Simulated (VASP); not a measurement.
Data:

```xyz
6
Lattice="4.5354 0.0000 0.0000 0.0000 4.5354 0.0000 0.0000 0.0000 3.0051" Properties=species:S:1:pos:R:3 pbc="T T T"
Mg     0.0000     0.0000     0.0000
Mg     2.2677     2.2677     1.5026
F      1.3701     1.3701     0.0000
F      3.6378     0.8976     1.5026
F      0.8976     3.6378     1.5026
F      3.1652     3.1652     0.0000
```

All values below come from PBE GGA, VASP's PBE PAW potentials (set 64) (plane waves; VASP 6.6.1). Numerical set-up: 620 eV cut-off, 5×5×7 Γ-centred mesh, Gaussian smearing of 0.050 eV, potentials Mg F.

Energy and stress use the plane-wave basis of the starting cell, which is already compressed, to a pressure of about 10 GPa.

Q: The ions, cell shape and volume at an external pressure of 20.0 GPa are relaxed. What does this cell relax into?

A: 
```xyz
6
Lattice="4.4352 0.0000 0.0000 0.0000 4.4352 0.0000 0.0000 0.0000 2.9515" Properties=species:S:1:pos:R:3 pbc="T T T"
Mg     0.0000     0.0000     2.9515
Mg     2.2176     2.2176     1.4757
F      1.3367     1.3367     0.0000
F      3.5543     0.8809     1.4757
F      0.8809     3.5543     1.4757
F      3.0986     3.0986     2.9515
```
Space group P4_2/mnm (136), at a tolerance of 0.03 Å.

Q: How do energy and volume change from the first to the last step?

A: The energy (σ→0) changes by +57.6 meV/atom and the volume by -6.1 %, in 7 ionic steps.

The compound is MgF2 in the rutile structure. This run relaxes it under an external pressure of 20 GPa. Symmetry was kept, so distortions that lower it aren't found.
